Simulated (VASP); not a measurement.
Calculation: r2SCAN meta-GGA, VASP's PBE PAW potentials (set 64) (plane waves; VASP).

VASP ran on this input.

File POSCAR:
```
MnSb
1.0
  0.0000000000   2.8140143271   2.8140143271
  2.8140143271   0.0000000000   2.8140143271
  2.8140143271   2.8140143271   0.0000000000
Mn Sb
1 1
Cartesian
  2.8140143271   2.8140143271   0.0000000000
  2.8140143271   2.8140143271   2.8140143271
```

File KPOINTS:
```
Automatic
0
gamma
  13 13 13
0 0 0
```

### INCAR
```
ALGO = Normal
EDIFF = 1E-7
ENCUT = 400
ISIF = 2
ISMEAR = -5
ISPIN = 2
LASPH = T
LCHARG = F
LMAXMIX = 4
LMIXTAU = T
LORBIT = 11
LREAL = F
LWAVE = F
MAGMOM = 4.1 -0.2
METAGGA = R2SCAN
NEDOS = 601
NELM = 100
PREC = Accurate
SYSTEM = MnSb
```

### KPOINTS_OPT
```
k-points along high-symmetry lines
10
Line-mode
Reciprocal
  0.000000   0.000000   0.000000 ! GAMMA
  0.500000   0.000000   0.500000 ! X

  0.500000   0.000000   0.500000 ! X
  0.625000   0.250000   0.625000 ! U

  0.375000   0.375000   0.750000 ! K
  0.000000   0.000000   0.000000 ! GAMMA

  0.000000   0.000000   0.000000 ! GAMMA
  0.500000   0.500000   0.500000 ! L

  0.500000   0.500000   0.500000 ! L
  0.500000   0.250000   0.750000 ! W

  0.500000   0.250000   0.750000 ! W
  0.500000   0.000000   0.500000 ! X
```

POTCAR, in this order: Mn_pv Sb (PBE.64 set). Program: vasp_std.

Question: What will the output report for the number of irreducible k-points (NKPTS), number of bands (NBANDS), largest plane-wave count, number of space-group operations, FFT grid (NGX, NGY, NGZ)?

Answer: 
The number of irreducible k-points (NKPTS) comes out as 84, the number of bands (NBANDS) is 15 and the largest plane-wave count comes out as 869. The number of space-group operations comes out as 48. The FFT grid (NGX, NGY, NGZ) is 28 × 28 × 28.

The structure was generated: MnSb was put into the rock salt type (Fm-3m), which need not be its known phase. It was relaxed first, which changed the volume by -18 %.
